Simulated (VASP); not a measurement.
# Si (a cell with a defect) in VASP: single point with LDA

Aim: the single point of Si (a cell with a defect) with LDA.

Program: VASP 6.6.1. These are calculated values, not measurements. Logs are shortened: lines on timing, memory, paths and dates and some standing lists are left out, and cuts for length are marked.

### Step 1. The cell of the first run

The cell holds a defect, 63 atoms: a = 10.860 Å, b = 10.860 Å, c = 10.860 Å, α = 90.00°, β = 90.00°, γ = 90.00°.

### Step 2. Single point, LDA

File INCAR:

```
SYSTEM = Si
PREC = Accurate ; ENCUT = 520
EDIFF = 1E-6 ; ISMEAR = 0
SIGMA = 0.05 ; LREAL = Auto
LASPH = .True. ; NELM = 100
ALGO = Normal ; ISIF = 2
LWAVE = .False. ; LCHARG = .False.
NBANDS = 163
```

File KPOINTS:

```
regular mesh
0
Gamma
  1 1 1
  0 0 0
```

File POSCAR:

```
Si
1.0
   10.8600000000      0.0000000000      0.0000000000
    0.0000000000     10.8600000000      0.0000000000
    0.0000000000      0.0000000000     10.8600000000
Si
63
Direct
    0.5004033149     -0.0006117864     -0.0026839779
    0.6224087477      0.1234863720      0.1256399632
    0.7507379374      0.2521568140      0.0048506446
    0.8741999079      0.3818667587      0.1323583794
    0.7512917127     -0.0021764273      0.2490184162
    0.8740894107      0.1246222836      0.3745301105
    0.0030668508      0.0023564457     -0.0027513812
    0.1242089319      0.1271499079      0.1266116943
    0.2499337937      0.2500261510      0.0002467772
    0.3728459484      0.3754089319      0.1265853591
    0.4972668508      0.4967601289     -0.0032860958
    0.6212084715      0.6224565378      0.1209861878
    0.7500915285      0.7498778085      0.0005410681
    0.8774529466      0.8781442910      0.1216786372
    0.2500297422      0.0012540516      0.2512697974
    0.3796757827      0.1201837937      0.3764944751
    0.4988954880      0.2489144567      0.2504591160
    0.6242540516      0.3745547882      0.3744482505
    0.7453065378      0.5100278085      0.2571350829
    0.5146360958     -0.0147381215      0.4948528545
    0.6267474217      0.1200386740      0.6219414365
    0.7499593002      0.2499178637      0.5000298343
    0.8745936464      0.3775348987      0.6238145488
    0.7522439227     -0.0010378453      0.7501639042
    0.8757238490      0.1277045120      0.8758650092
   -0.0008552486      0.5007694291      0.0019596685
    0.1191554328      0.6257419890      0.1309878453
    0.2493681400      0.7501829650      0.0043930018
    0.3763679558      0.8782593923      0.1267347145
   -0.0010542357      0.2530585635      0.2528523941
    0.1174410681      0.3825387661      0.3785923573
    0.2468324125      0.5008839779      0.2524310313
    0.3750267956      0.6255141805      0.3743320442
    0.5021017495      0.7484595764      0.2490071823
    0.6507755985      0.8489416206      0.3731208103
   -0.0009081952     -0.0010340700      0.4981864641
    0.1245130755      0.1236517495      0.6261330571
    0.2494964088      0.2511077348      0.5009287293
    0.3759906998      0.3759459484      0.6270467772
    0.5007786372      0.5003996317      0.4977815838
    0.6254120626      0.6194626151      0.6262706262
    0.8356505525      0.6634221915      0.3898270718
    0.8803681400      0.8763979742      0.6290307551
    0.2532261510     -0.0014092081      0.7474161142
    0.3749264273      0.1249004604      0.8738564457
    0.5014154696      0.2468352670      0.7475582873
    0.6241534070      0.3715936464      0.8751782689
    0.7498368324      0.4986697053      0.7520139963
    0.8750817680      0.6247928177      0.8758624309
   -0.0097878453      0.7531813076      0.2568636280
    0.1244997238      0.8749645488      0.3747797422
   -0.0175454880      0.5171104972      0.4980361878
    0.1218278085      0.6256197974      0.6234031308
    0.2500600368      0.7499229282      0.5000018416
    0.3800707182      0.8730109576      0.6220611418
    0.0004930939      0.2515551565      0.7492195212
    0.1243927256      0.3755513812      0.8762997238
    0.2478856354      0.5003787293      0.7493825967
    0.3731892265      0.6246669429      0.8748383057
    0.5028940147      0.7473981584      0.7484872928
    0.6261480663      0.8737398711      0.8736803867
    0.0015759669      0.7504445672      0.7525622468
    0.1286722836      0.8759372928      0.8753805709
```

Potentials or basis: VASP PAW LDA potentials, release 64 (Si).

Command:

```bash
> cat potpaw_LDA.64/Si/POTCAR > POTCAR
> mpirun -np 1 vasp_gam > vasp.out
```

OUTCAR:

```text
SYSTEM = Si
   PREC = Accurate
   ENCUT = 520
   EDIFF = 1E-6
   ISMEAR = 0
   LREAL = Auto
   LASPH = .True.
   NELM = 100
   ISIF = 2

 ion  position               nearest neighbor table
   1  0.500  0.999  0.997-  45 2.35   2 2.35  29 2.35  61 2.35
   2  0.622  0.123  0.126-  17 2.34   1 2.35   3 2.37   5 2.37
   3  0.751  0.252  0.005-  47 2.36   2 2.37  25 2.37   4 2.39
   4  0.874  0.382  0.132-  30 2.35  26 2.35   3 2.39  19 2.39
   5  0.751  0.998  0.249-  14 2.34   6 2.35   2 2.37  35 2.37
   6  0.874  0.125  0.375-  36 2.35  22 2.35  30 2.35   5 2.35
[... 32 lines left out ...]
  39  0.376  0.376  0.627-  58 2.35  46 2.35  38 2.37  40 2.37
  40  0.501  0.500  0.498-  41 2.33  18 2.34  33 2.35  39 2.37
  41  0.625  0.619  0.626-  48 2.33  40 2.33  60 2.34
  42  0.836  0.663  0.390-  19 2.41  50 2.42  52 2.54  35 2.85
  43  0.880  0.876  0.629-  62 2.32  24 2.33  36 2.34
  44  0.253  0.999  0.747-  45 2.35  37 2.35  63 2.35  55 2.37
  45  0.375  0.125  0.874-   1 2.35  44 2.35  46 2.35   9 2.36
  46  0.501  0.247  0.748-  45 2.35  47 2.35  39 2.35  21 2.37
  47  0.624  0.372  0.875-  11 2.34  46 2.35   3 2.36  48 2.36
  48  0.750  0.499  0.752-  41 2.33  23 2.35  49 2.35  47 2.36
  49  0.875  0.625  0.876-  26 2.35  13 2.35  48 2.35  62 2.35
[... 12 lines left out ...]
  62  0.002  0.750  0.753-  43 2.32  53 2.35  63 2.35  49 2.35
  63  0.129  0.876  0.875-   7 2.34  44 2.35  62 2.35  28 2.36

  LATTYP: Found a simple cubic cell.
 ALAT       =    10.8600000000

  Lattice vectors:

 A1 = (  10.8600000000,   0.0000000000,   0.0000000000)
 A2 = (   0.0000000000,  10.8600000000,   0.0000000000)
 A3 = (   0.0000000000,   0.0000000000,  10.8600000000)

Analysis of symmetry for initial positions (statically):
=====================================================================
 Subroutine PRICEL returns:
 Original cell was already a primitive cell.

 Routine SETGRP: Setting up the symmetry group for a
 simple cubic supercell.

 Subroutine GETGRP returns: Found  1 space group operations
 (whereof  1 operations were pure point group operations)
 out of a pool of 48 trial point group operations.

The static configuration has the point symmetry C_1 .

Analysis of symmetry for dynamics (positions and initial velocities):
=====================================================================
 Subroutine PRICEL returns:
 Original cell was already a primitive cell.

 Routine SETGRP: Setting up the symmetry group for a
 simple cubic supercell.

 Subroutine GETGRP returns: Found  1 space group operations
 (whereof  1 operations were pure point group operations)
 out of a pool of 48 trial point group operations.

The dynamic configuration has the point symmetry C_1 .

[... 204 lines left out ...]
   POTIM  = 0.5000    time-step for ionic-motion
   TEBEG  =    0.0;   TEEND  =   0.0 temperature during run
   PSTRESS=    0.0 pullay stress
   NELECT =     252.0000    total number of electrons
   NUPDOWN=      -1.0000    fix difference up-down
   EMIN   =  10.00;   EMAX   =-10.00  energy-range for DOS
   EFERMI =   0.00;   METHOD = LEGACY
   ISMEAR =     0;   SIGMA  =   0.05  broadening in eV -4-tet -1-fermi 0-gaus
   EFERMI_NEDOS =   21; number of points for ismear=-14 and -15
   IALGO  =     38    algorithm
   IMIX   =      4    mixing-type and parameters
     AMIX     =   0.40;   BMIX     =  1.00
     AMIX_MAG =   1.60;   BMIX_MAG =  1.00
  volume/ion in A,a.u.               =      20.33       137.20
  Fermi-wavevector in a.u.,A,eV,Ry     =   0.952164  1.799329 12.335269  0.906617
  Thomas-Fermi vector in A             =   2.080702
   LORBIT       =      0    0 simple, 1 ext, 2 COOP (PROOUT), +10 PAW based schemes
   GGA     = CA    functional components
   LHFCALC =     F    Hartree Fock is set to
   AEXX    =    0.0000 exact exchange contribution
   IVDW    =     0    specifies the selected vdW correction
   LEPSILON=     F    determine dielectric tensor
   LRPA    =     F    only Hartree local field effects (RPA)
 non-spin polarized calculation
 Gauss-broadening in eV      SIGMA  =   0.05
  energy-cutoff  :      520.00
  volume of cell :     1280.82
 maximum number of plane-waves:     17229
 NGX is ok and might be reduce to    84
   NGX = 41   NGY = 41   NGZ = 41

 number of electron     251.9999995 magnetization

 Free energy of the ion-electron system (eV)
  ---------------------------------------------------
  ext. energy  EPLUGINS =         0.00000000
  ---------------------------------------------------
  free energy    TOTEN  =      -365.24101651 eV

  energy without entropy =     -365.22910579  energy(sigma->0) =     -365.23506115

 E-fermi :   6.0866     XC(G=0):  -9.5438

 val. band max:        6.0241801403   @ k =   0.0000   0.0000   0.0000
 cond. band min:       6.1490562123   @ k =   0.0000   0.0000   0.0000
 fundamental gap:      0.1248760720
 Fermi energy:         6.0865807434

 k-point     1 :       0.0000    0.0000    0.0000
  band No.  band energies     occupation
      1      -6.2444      2.00000
      2      -5.2165      2.00000
      3      -5.2013      2.00000
      4      -5.1807      2.00000
      5      -5.1698      2.00000
      6      -5.1530      2.00000
[... 130 lines left out ...]
    137       6.7720      0.00000
    138       6.7940      0.00000
 [bands above 138 left out]

------------------------ aborting loop because EDIFF is reached ----------------------------------------

  FORCE on cell =-STRESS in cart. coord.  units (eV):
  Direction    XX          YY          ZZ          XY          YZ          ZX
  --------------------------------------------------------------------------------------
  -------------------------------------------------------------------------------------
  Total      -17.8875739    -17.6636488     -8.7841634      6.0162467     -0.7139974      1.6558026
  in kB      -22.3754896    -22.0953827    -10.9880725      7.5256972     -0.8931363      2.0712364
  external PRESSURE =     -18.4863149 kB  Pullay stress =       0.0000000 kB

 VOLUME and BASIS-vectors are now :
 -----------------------------------------------------------------------------
  energy-cutoff  :      520.00
  volume of cell :     1280.82
      direct lattice vectors                 reciprocal lattice vectors
    10.860000000  0.000000000  0.000000000     0.092081031  0.000000000  0.000000000
     0.000000000 10.860000000  0.000000000     0.000000000  0.092081031  0.000000000
     0.000000000  0.000000000 10.860000000     0.000000000  0.000000000  0.092081031

 POSITION                                       TOTAL-FORCE (eV/Angst)
 -----------------------------------------------------------------------------------
      5.43438     10.85336     10.83085        -0.006871      0.005620      0.015229
      6.75936      1.34106      1.36445        -0.004634     -0.013132      0.022286
      8.15301      2.73842      0.05268        -0.015726     -0.003984      0.022255
      9.49381      4.14707      1.43741         0.022823     -0.015811     -0.015814
      8.15903     10.83636      2.70434         0.014145     -0.011467     -0.000325
      9.49261      1.35340      4.06740         0.004051      0.000099     -0.004819
[... 55 lines left out ...]
      0.01712      8.14983      8.17283         0.002789      0.007349      0.011774
      1.39738      9.51268      9.50663         0.011241     -0.006401      0.003483
 -----------------------------------------------------------------------------------
    total drift:                                0.005093     -0.023232      0.011722

  FREE ENERGIE OF THE ION-ELECTRON SYSTEM (eV)
  ---------------------------------------------------
  free  energy   TOTEN  =      -365.2410165051 eV

  energy  without entropy=     -365.2291057894  energy(sigma->0) =     -365.23506115
```

It took 7.3 min on 1 thread of Intel Xeon Platinum 8488C (Sapphire Rapids), shared host; peak memory 0.67 GiB.

Results:

| Property | Result |
| --- | --- |
| Free energy | -365.2410 eV |
| Pressure | -1.8 GPa |
| Largest force | 0.304 eV/Å |

Forces on the atoms (eV/Å):
```
Si  -0.007  0.006  0.015
Si  -0.005 -0.013  0.022
Si  -0.016 -0.004  0.022
Si   0.023 -0.016 -0.016
Si   0.014 -0.011  0.000
Si   0.004  0.000 -0.005
Si   0.003  0.017 -0.028
Si   0.004 -0.009  0.006
Si  -0.008  0.006  0.009
Si   0.011  0.000  0.009
Si  -0.014 -0.005 -0.022
Si  -0.010 -0.009 -0.022
Si  -0.006  0.005  0.005
Si   0.015  0.015 -0.022
Si   0.004 -0.007  0.016
Si   0.002 -0.001  0.009
Si   0.004  0.007  0.026
Si   0.007  0.009  0.002
Si   0.021 -0.055 -0.068
Si   0.006 -0.009 -0.003
Si  -0.014  0.008  0.007
Si  -0.011  0.002  0.005
Si  -0.006  0.032 -0.020
Si  -0.014  0.040  0.046
Si   0.002  0.028  0.002
Si   0.010 -0.013 -0.024
Si   0.008 -0.020 -0.007
Si  -0.007  0.006  0.032
Si   0.016 -0.003  0.016
Si   0.007 -0.008 -0.001
Si   0.006 -0.005 -0.007
Si   0.008 -0.006  0.002
Si   0.000 -0.003 -0.001
Si   0.013 -0.009  0.002
Si   0.034 -0.026  0.029
Si  -0.011 -0.010 -0.010
Si  -0.021 -0.007 -0.003
Si  -0.005  0.001  0.006
Si   0.013  0.014 -0.009
Si   0.008  0.011 -0.006
Si  -0.121 -0.007  0.141
Si   0.140 -0.125 -0.240
Si   0.023  0.103  0.115
Si  -0.003  0.003 -0.004
Si   0.003  0.000 -0.004
Si  -0.004  0.004 -0.004
Si   0.005 -0.015  0.002
Si  -0.008 -0.004  0.015
Si   0.008 -0.006  0.000
Si   0.045 -0.001 -0.060
Si  -0.001 -0.001 -0.002
Si  -0.002  0.004 -0.034
Si  -0.025  0.006 -0.015
Si  -0.002  0.003  0.003
Si  -0.008  0.013  0.004
Si  -0.023  0.020 -0.012
Si   0.000 -0.001 -0.013
Si  -0.017  0.013 -0.017
Si  -0.038  0.007  0.011
Si  -0.056  0.007  0.059
Si  -0.019  0.020  0.024
Si   0.003  0.007  0.012
Si   0.011 -0.006  0.003
```

Levels at points of the mesh, in eV from the Fermi level:
| k point | band 122 | band 123 | band 124 | band 125 | band 126 | band 127 | band 128 | band 129 | band 130 | band 131 |
| --- | --- | --- | --- | --- | --- | --- | --- | --- | --- | --- |
| (0.00, 0.00, 0.00) | -1.50 | -0.79 | -0.75 | -0.69 | -0.06 | 0.06 | 0.13 | 0.19 | 0.21 | 0.22 |

Caveat: the k points lie up to 0.58 Å⁻¹ apart.
